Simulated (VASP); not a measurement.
Calculation: r2SCAN meta-GGA, VASP's PBE PAW potentials (set 64) (plane waves; VASP).

A VASP calculation is set up with these files.

KPOINTS:
```
Automatic mesh
0
Gamma
8 8 4
0 0 0
```

**INCAR**
```
ALGO=Normal
EDIFF=1E-7
ENCUT=400
ISIF=2
ISMEAR=-5
LASPH=.TRUE.
LCHARG=.FALSE.
LEFG=.TRUE.
LMAXMIX=6
LMIXTAU=.TRUE.
LORBIT=11
LREAL=.FALSE.
LWAVE=.FALSE.
METAGGA=R2SCAN
NEDOS=601
NELM=100
PREC=Accurate
SYSTEM=HfS2
```

**KPOINTS_OPT**
```
k-points along high-symmetry lines
6
Line-mode
Reciprocal
  0.000000   0.000000   0.000000 ! GAMMA
  0.500000   0.000000   0.000000 ! M

  0.500000   0.000000   0.000000 ! M
  0.333333   0.333333   0.000000 ! K

  0.333333   0.333333   0.000000 ! K
  0.000000   0.000000   0.000000 ! GAMMA

  0.000000   0.000000   0.000000 ! GAMMA
  0.000000   0.000000   0.500000 ! A

  0.000000   0.000000   0.500000 ! A
  0.500000   0.000000   0.500000 ! L

  0.500000   0.000000   0.500000 ! L
  0.333333   0.333333   0.500000 ! H

  0.333333   0.333333   0.500000 ! H
  0.000000   0.000000   0.500000 ! A

  0.500000   0.000000   0.500000 ! L
  0.500000   0.000000   0.000000 ! M

  0.333333   0.333333   0.500000 ! H
  0.333333   0.333333   0.000000 ! K
```

POSCAR:
```
HfS2
1
    1.8201365501    -3.1525687641     0.0000000000
    1.8201365501     3.1525687641     0.0000000000
    0.0000000000     0.0000000000     6.0984614015
Hf S
1 2
Direct
  0.0000000000   0.0000000000   0.0000000000
  0.3333330000   0.6666670000   0.2342809409
  0.6666670000   0.3333330000   0.7657190591
```

POTCAR, in this order: Hf_pv S (PBE.64 set). Program: vasp_std.

Problem. What will the output report for the number of irreducible k-points (NKPTS), number of bands (NBANDS), largest plane-wave count, number of space-group operations, FFT grid (NGX, NGY, NGZ)?

Solution. 
```json
{
 "number of irreducible k-points (NKPTS)": "35",
 "number of bands (NBANDS)": "15",
 "largest_plane_wave_count": "1296",
 "number_of_space_group_operations": "12",
 "FFT grid (NGX, NGY, NGZ)": "24 × 24 × 40"
}
```

The compound is HfS2 in the 1T layered structure. It was relaxed first.
